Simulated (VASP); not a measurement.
Given:

```
PbTe
1.0
    4.64411     0.00000     0.00000
    0.00000     4.64411     0.00000
    0.00000     0.00000    28.38573
Te Pb
4 4
Cartesian
  0.00000   2.32205  12.54668
  2.32205   4.64411   9.22043
  0.00000   2.32205  19.16530
  2.32205   0.00000  15.83904
  0.00000   2.32205   9.47468
  2.32205   0.00000  12.33820
  0.00000   2.32205  16.04753
  2.32205   0.00000  18.91105
```

Computed with PBE GGA, VASP's PBE PAW potentials (set 64) (plane waves; VASP). Settings: PREC = Normal, 400 eV cut-off, 5×5×1 Γ-centred mesh, Gaussian smearing of 0.050 eV, potentials Te Pb_d.

### Question
What does the run give for the energy per atom (σ→0)?

### Answer

- energy per atom (σ→0) = -3.713 eV/atom

Only differences to runs with the same potentials and settings are physical.

The cell is a thin slab with vacuum, built from PbTe (rock salt): (100) face.
